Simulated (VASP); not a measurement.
# Mg16HS16 (a cell with a defect) in VASP: single point with r2SCANh

Aim: the single point of Mg16HS16 (a cell with a defect) with r2SCANh.

All numbers are computed with VASP 6.6.1; they aren't measurements. Logs are shortened: lines on timing, memory, paths and dates and some standing lists are left out, and cuts for length are marked.

### 1 The cell of the first run

The cell holds a defect, 33 atoms: a = 9.807 Å, b = 9.807 Å, c = 9.807 Å, α = 109.47°, β = 109.47°, γ = 109.47°.

### 2 Single point, r2SCANh

The input, POSCAR:

```
Mg16HS16
1.0
   -5.6619532675      5.6619532675     -5.6619532675
    5.6619532675      5.6619532675      5.6619532675
    5.6619532675     -5.6619532675     -5.6619532675
Mg S H
16 16 1
Direct
    0.0398236517      0.0399850898      0.0365207856
    0.0097619975      0.2580263282      0.7493454582
    0.0005558041      0.5061311863      0.5026131271
    0.0096136999      0.7527834267      0.2544560127
    0.2578670661      0.0099432611      0.7493064695
    0.2579767919      0.2581307155      0.4722953770
    0.2579101633      0.4759146686      0.2546010414
    0.2577605945      0.7527832670      0.0062884002
    0.5059674714      0.0007025635      0.5026189684
    0.4755422519      0.2580711843      0.2546086449
    0.5059813118      0.5061717411     -0.0025900985
    0.5147877345      0.7631607087      0.7597022445
    0.7525949989      0.0098553616      0.2544925680
    0.7525949590      0.2579536463      0.0063446876
    0.7630088335      0.5149625909      0.7597156841
    0.7631314341      0.7632892254      0.5115854585
   -0.0036535973     -0.0034505446      0.2545104773
   -0.0036493638      0.2579722698     -0.0069607800
    0.0077863746      0.5079585921      0.7544903648
    0.0078846815      0.7580794322      0.5045229322
    0.2577799866     -0.0034961334     -0.0070274535
    0.2578832151      0.2580664905      0.7419367309
    0.2576813130      0.5195767456      0.5160433658
    0.2577462228      0.7453683997      0.2544093403
    0.5078169853      0.0079567762      0.7545057061
    0.5194364929      0.2578308713      0.5161164374
    0.5194484157      0.5196499554      0.2545405808
    0.5077910206      0.7580198422      0.0045128321
    0.7579162331      0.0080458923      0.5045429936
    0.7451503021      0.2579577065      0.2544503039
    0.7578111360      0.5079492718      0.0044986439
    0.7702327240      0.7703957327      0.7669440685
    0.2581896072      0.2583141416      0.2548407466
```

The input, INCAR.step1:

```
PREC = Accurate ; ENCUT = 520
EDIFF = 1E-5 ; ISMEAR = 0
SIGMA = 0.01 ; LREAL = Auto
LASPH = True ; NELM = 80
ALGO = Normal ; ISIF = 2
LWAVE = True ; LCHARG = False
NBANDS = 86 ; GGA = PE
NELECT = 130.0 ; LUSENCCL = False
```

The input, INCAR.step2:

```
PREC = Accurate ; ENCUT = 520
EDIFF = 1E-7 ; ISMEAR = 0
SIGMA = 0.01 ; LREAL = Auto
LASPH = True ; NELM = 80
ALGO = Normal ; ISIF = 2
LWAVE = False ; LCHARG = False
METAGGA = R2SCAN ; LHFCALC = True
AEXX = 0.1 ; LMIXTAU = True
PRECFOCK = Fast ; NBANDS = 86
ISTART = 1 ; NELECT = 130.0
LUSENCCL = False
```

The input, KPOINTS:

```
Automatic mesh
0
Gamma
  1 1 1
```

Potentials or basis: VASP PAW PBE potentials, release 64 (Mg, S, H).

Started as:

```
$ cat potpaw_PBE.64/Mg/POTCAR potpaw_PBE.64/S/POTCAR potpaw_PBE.64/H/POTCAR > POTCAR
$ cp INCAR.step1 INCAR
$ mpirun -np 1 vasp_gam > vasp.out
$ cp INCAR.step2 INCAR
$ mpirun -np 1 vasp_gam > vasp.out
```

OUTCAR:

```text
PREC = Accurate
   ENCUT = 520
   EDIFF = 1E-7
   ISMEAR = 0
   LREAL = Auto
   LASPH = True
   NELM = 80
   ISIF = 2
   METAGGA = R2SCAN
   LHFCALC = True
   AEXX = 0.1
   PRECFOCK = Fast
   ISTART = 1
   NELECT = 130.0

 ion  position               nearest neighbor table
   1  0.040  0.040  0.037-  33 2.14  17 2.45  21 2.46  18 2.46  32 2.64  10 3.49   6 3.49   7 3.49

   2  0.010  0.258  0.749-  18 2.44  29 2.44  19 2.44  22 2.46
   3  0.001  0.506  0.503-  23 2.44  19 2.44  20 2.44  30 2.46
   4  0.010  0.753  0.254-  17 2.44  31 2.44  20 2.44  24 2.46
   5  0.258  0.010  0.749-  21 2.44  20 2.44  25 2.44  22 2.46
   6  0.258  0.258  0.472-  33 2.13  23 2.46  26 2.46  17 2.46  22 2.64  10 3.49   7 3.49   1 3.49

   7  0.258  0.476  0.255-  33 2.14  23 2.46  27 2.46  18 2.46  24 2.64  10 3.49   6 3.49   1 3.49

   8  0.258  0.753  0.006-  21 2.44  19 2.44  28 2.44  24 2.46
   9  0.506  0.001  0.503-  26 2.44  25 2.44  29 2.44  24 2.46
  10  0.476  0.258  0.255-  33 2.13  27 2.46  26 2.46  21 2.46  30 2.64   6 3.49   7 3.49   1 3.49

  11  0.506  0.506  0.997-  27 2.44  31 2.44  28 2.44  22 2.46
  12  0.515  0.763  0.760-  23 2.44  25 2.44  28 2.44  32 2.46
  13  0.753  0.010  0.254-  17 2.44  28 2.44  29 2.44  30 2.46
  14  0.753  0.258  0.006-  18 2.44  25 2.44  31 2.44  30 2.46
  15  0.763  0.515  0.760-  26 2.44  31 2.44  19 2.44  32 2.46
  16  0.763  0.763  0.512-  27 2.44  29 2.44  20 2.44  32 2.46
[... 15 lines left out ...]
  32  0.770  0.770  0.767-  15 2.46  16 2.46  12 2.46   1 2.64
  33  0.258  0.258  0.255-  10 2.13   6 2.13   7 2.14   1 2.14

  LATTYP: Found a body centered cubic cell.
 ALAT       =    11.3239065350

  Lattice vectors:

 A1 = (  -5.6619532675,   5.6619532675,  -5.6619532675)
 A2 = (   5.6619532675,   5.6619532675,   5.6619532675)
 A3 = (   5.6619532675,  -5.6619532675,  -5.6619532675)

Analysis of symmetry for initial positions (statically):
=====================================================================
 Subroutine PRICEL returns:
 Original cell was already a primitive cell.

 Routine SETGRP: Setting up the symmetry group for a
 body centered cubic supercell.

 Subroutine GETGRP returns: Found  1 space group operations
 (whereof  1 operations were pure point group operations)
 out of a pool of 48 trial point group operations.

The static configuration has the point symmetry C_1 .

Analysis of symmetry for dynamics (positions and initial velocities):
=====================================================================
 Subroutine PRICEL returns:
 Original cell was already a primitive cell.

 Routine SETGRP: Setting up the symmetry group for a
 body centered cubic supercell.

 Subroutine GETGRP returns: Found  1 space group operations
 (whereof  1 operations were pure point group operations)
 out of a pool of 48 trial point group operations.

The dynamic configuration has the point symmetry C_1 .

 Subroutine INISYM returns: Found  1 space group operations
 (whereof  1 operations are pure point group operations),
 and found     1 'primitive' translations

----------------------------------------------------------------------------------------

                                     Primitive cell

  volume of cell :     726.0371

  direct lattice vectors                    reciprocal lattice vectors
    -5.661953268  5.661953268 -5.661953268     0.000000000  0.088308747 -0.088308747
     5.661953268  5.661953268  5.661953268     0.088308747  0.088308747  0.000000000
     5.661953268 -5.661953268 -5.661953268     0.088308747  0.000000000 -0.088308747

  length of vectors
     9.806790729  9.806790729  9.806790729     0.124887428  0.124887428  0.124887428

  position of ions in fractional coordinates (direct lattice)
     0.039823652  0.039985090  0.036520786
     0.009761998  0.258026328  0.749345458
     0.000555804  0.506131186  0.502613127
     0.009613700  0.752783427  0.254456013
     0.257867066  0.009943261  0.749306469
     0.257976792  0.258130716  0.472295377
[... 25 lines left out ...]
     0.770232724  0.770395733  0.766944069
     0.258189607  0.258314142  0.254840747

  ion indices of the primitive-cell ions
   primitive index   ion index
                 1           1
                 2           2
                 3           3
                 4           4
                 5           5
                 6           6
[... 25 lines left out ...]
                32          32
                33          33

----------------------------------------------------------------------------------------

 KPOINTS: Automatic mesh

Automatic generation of k-mesh.
 Grid dimensions read from file:
 generate k-points for:    1    1    1

 Generating k-lattice:

  Cartesian coordinates                     Fractional coordinates (reciprocal lattice)
     0.000000000  0.088308747 -0.088308747     1.000000000  0.000000000  0.000000000
     0.088308747  0.088308747  0.000000000     0.000000000  1.000000000  0.000000000
     0.088308747  0.000000000 -0.088308747     0.000000000  0.000000000  1.000000000

  Length of vectors
     0.124887428  0.124887428  0.124887428

  Shift w.r.t. Gamma in fractional coordinates (k-lattice)
     0.000000000  0.000000000  0.000000000

 Subroutine IBZKPT returns following result:
 ===========================================

 Found      1 irreducible k-points:

 Following reciprocal coordinates:
            Coordinates               Weight
  0.000000  0.000000  0.000000      1.000000
   k-points           NKPTS =      1   k-points in BZ     NKDIM =      1   number of bands    NBANDS=     86
   number of dos      NEDOS =    301   number of ions     NIONS =     33
   total plane-waves  NPLWV = 512000
   dimension x,y,z NGX =    80 NGY =   80 NGZ =   80
   dimension x,y,z NGXF=   160 NGYF=  160 NGZF=  160
   ions per type =              16  16   1
   NGX,Y,Z   is equivalent  to a cutoff of  13.56, 13.56, 13.56 a.u.
   NGXF,Y,Z  is equivalent  to a cutoff of  27.12, 27.12, 27.12 a.u.
 SYSTEM =  unknown system
   PREC   = accura    normal or accurate (medium, high low for compatibility)
   ISTART =      1    job   : 0-new  1-cont  2-samecut
   ICHARG =      0    charge: 1-file 2-atom 10-const
   ISPIN  =      1    spin polarized calculation?
   LNONCOLLINEAR =      F non collinear calculations
   LSORBIT =      F    spin-orbit coupling
   LASPH  =      T    aspherical Exc in radial PAW
   ENCUT  =  520.0 eV  38.22 Ry    6.18 a.u.  18.23 18.23 18.23*2*pi/ulx,y,z
   NELM   =     80;   NELMIN=  2; NELMDL=  0     # of ELM steps
   EDIFF  = 0.1E-06   stopping-criterion for ELM
   LREAL  =      T    real-space projection
   EDIFFG = 0.1E-05   stopping-criterion for IOM
   NSW    =      0    number of steps for IOM
   IBRION =     -1    ionic relax: 0-MD 1-quasi-New 2-CG
   NFREE  =      0    steps in history (QN), initial steepest desc. (CG)
   ISIF   =      2    stress and relaxation
   ISYM   =      3    0-nonsym 1-usesym 2-fastsym
   POTIM  = 0.5000    time-step for ionic-motion
   TEBEG  =    0.0;   TEEND  =   0.0 temperature during run
   PSTRESS=    0.0 pullay stress
   NELECT =     130.0000    total number of electrons
   NUPDOWN=      -1.0000    fix difference up-down
   EMIN   =  10.00;   EMAX   =-10.00  energy-range for DOS
   EFERMI =   0.00;   METHOD = LEGACY
   ISMEAR =     0;   SIGMA  =   0.01  broadening in eV -4-tet -1-fermi 0-gaus
   EFERMI_NEDOS =   21; number of points for ismear=-14 and -15
   IALGO  =     38    algorithm
   IMIX   =      1    mixing-type and parameters
     AMIX     =   0.40;   BMIX     =  1.00
     AMIX_MAG =   1.60;   BMIX_MAG =  1.00
  volume/ion in A,a.u.               =      22.00       148.47
  Fermi-wavevector in a.u.,A,eV,Ry     =   0.922719  1.743687 11.584152  0.851411
  Thomas-Fermi vector in A             =   2.048277
   LORBIT       =      0    0 simple, 1 ext, 2 COOP (PROOUT), +10 PAW based schemes
   METAGGA = R2SCAN    functional components
   LHFCALC =     T    Hartree Fock is set to
   PRECFOCK=fast      Normal, Fast or Accurate (Low or Medium for compatibility)
   ENCUT4O =  -1.0   cutoff for four orbital integrals eV
   NKREDX  =     1    reduce k-point grid by
   NKREDY  =     1    reduce k-point grid by
   NKREDZ  =     1    reduce k-point grid by
   AEXX    =    0.1000 exact exchange contribution
   HFSCREEN=    0.0000 screening length (either q_TF or 0.3 A-1)
   HFSCREENC=   0.0000 screening length for correlation (either q_TF or 0.3 A-1)
   ENCUTFOCK=  -1.0 apply spherical cutoff to Coloumb kernel
   IVDW    =     0    specifies the selected vdW correction
   LEPSILON=     F    determine dielectric tensor
   LRPA    =     F    only Hartree local field effects (RPA)
 non-spin polarized calculation
 Gauss-broadening in eV      SIGMA  =   0.01
  energy-cutoff  :      520.00
  volume of cell :      726.04
 maximum number of plane-waves:      9739
 NGX is ok and might be reduce to    80
  NGX = 40; NGY = 40; NGZ = 40

 number of electron     130.0000002 magnetization

 Free energy of the ion-electron system (eV)
  ---------------------------------------------------
  ext. energy  EPLUGINS =         0.00000000
  ---------------------------------------------------
  free energy    TOTEN  =      -247.95718984 eV

  energy without entropy =     -247.95718984  energy(sigma->0) =     -247.95718984

 E-fermi :   0.7758     XC(G=0):  -8.0788

 val. band max:        0.7110944480   @ k =   0.0000   0.0000   0.0000
 cond. band min:       5.1222722232   @ k =   0.0000   0.0000   0.0000
 fundamental gap:      4.4111777752
 Fermi energy:         0.7757947283

 k-point     1 :       0.0000    0.0000    0.0000
  band No.  band energies     occupation
      1     -11.7669      2.00000
      2     -11.1277      2.00000
      3     -11.1276      2.00000
      4     -11.1275      2.00000
      5     -11.1164      2.00000
      6     -11.1163      2.00000
[... 69 lines left out ...]
     76       7.9597      0.00000
     77       7.9598      0.00000
 [bands above 77 left out]

------------------------ aborting loop because EDIFF is reached ----------------------------------------

  FORCE on cell =-STRESS in cart. coord.  units (eV):
  Direction    XX          YY          ZZ          XY          YZ          ZX
  --------------------------------------------------------------------------------------
  -------------------------------------------------------------------------------------
  Total        4.9274239      4.9230830      4.9291957      0.0063918      0.0000178      0.0148057
  in kB       10.8735580     10.8639787     10.8774679      0.0141051      0.0000393      0.0326724
  external PRESSURE =      10.8716682 kB  Pullay stress =       0.0000000 kB

 VOLUME and BASIS-vectors are now :
 -----------------------------------------------------------------------------
  energy-cutoff  :      520.00
  volume of cell :      726.04
      direct lattice vectors                 reciprocal lattice vectors
    -5.661953268  5.661953268 -5.661953268     0.000000000  0.088308747 -0.088308747
     5.661953268  5.661953268  5.661953268     0.088308747  0.088308747  0.000000000
     5.661953268 -5.661953268 -5.661953268     0.088308747  0.000000000 -0.088308747

 POSITION                                       TOTAL-FORCE (eV/Angst)
 -----------------------------------------------------------------------------------
      0.20769      0.24509     -0.20586         0.013119      0.012727     -0.012659
      5.64842     -2.72655     -2.83710         0.005212     -0.003688      0.003714
      5.70832      0.02307      0.01677         0.000286      0.005425     -0.005669
      5.64851      2.87594      2.76707         0.003727     -0.001091      0.001889
      2.83881     -2.72621     -5.64627        -0.003309     -0.003744     -0.005007
      2.67499      0.24806     -2.67324        -0.012079      0.011272      0.012244
[... 25 lines left out ...]
      4.34332      4.38056     -4.34148        -0.007339     -0.007836      0.007085
      1.44360      1.48152     -1.44219        -0.002501     -0.003418      0.003078
 -----------------------------------------------------------------------------------
    total drift:                               -0.011736     -0.008048      0.003032

  FREE ENERGIE OF THE ION-ELECTRON SYSTEM (eV)
  ---------------------------------------------------
  free  energy   TOTEN  =      -247.9571898412 eV

  energy  without entropy=     -247.9571898412  energy(sigma->0) =     -247.95718984
```

Run time: 6.2 min. Hardware: 1 × NVIDIA H100 80GB with 1 thread of AMD EPYC 7R13 (Zen 3), shared host; peak memory 1.6 GiB.

What came out:

```yaml
Free_energy: -247.9572 eV
Largest_force: 0.022 eV/Å
```

Forces on the atoms (eV/Å):
```
Mg   0.013  0.013 -0.013
Mg   0.005 -0.004  0.004
Mg   0.000  0.005 -0.006
Mg   0.004 -0.001  0.002
Mg  -0.003 -0.004 -0.005
Mg  -0.012  0.011  0.012
Mg  -0.013 -0.013 -0.011
Mg  -0.002  0.005  0.003
Mg   0.006  0.006  0.000
Mg   0.011 -0.011  0.011
Mg   0.005  0.004 -0.005
Mg   0.003 -0.004  0.003
Mg  -0.003 -0.001 -0.004
Mg  -0.004  0.005  0.002
Mg  -0.003 -0.004 -0.003
Mg  -0.003  0.001  0.003
S   -0.001  0.009  0.000
S    0.000  0.001 -0.009
S    0.000  0.000  0.000
S   -0.001 -0.002  0.000
S    0.010  0.001  0.000
S    0.007 -0.009 -0.007
S   -0.011  0.001 -0.002
S    0.008  0.007  0.007
S    0.000 -0.001  0.000
S    0.002  0.002  0.015
S    0.000 -0.009  0.000
S   -0.001 -0.001 -0.001
S   -0.001 -0.002  0.000
S   -0.008  0.007 -0.008
S    0.001 -0.001  0.000
S   -0.007 -0.008  0.007
H   -0.003 -0.003  0.003
```

Caveat: the k points lie up to 0.78 Å⁻¹ apart; the cell carries a net charge on a neutralising background, which shifts energy and pressure; the cell is charged against a uniform background, so pressure and absolute levels hang on convention; the PAW data sets were made with another functional, which shifts forces and pressure a little.
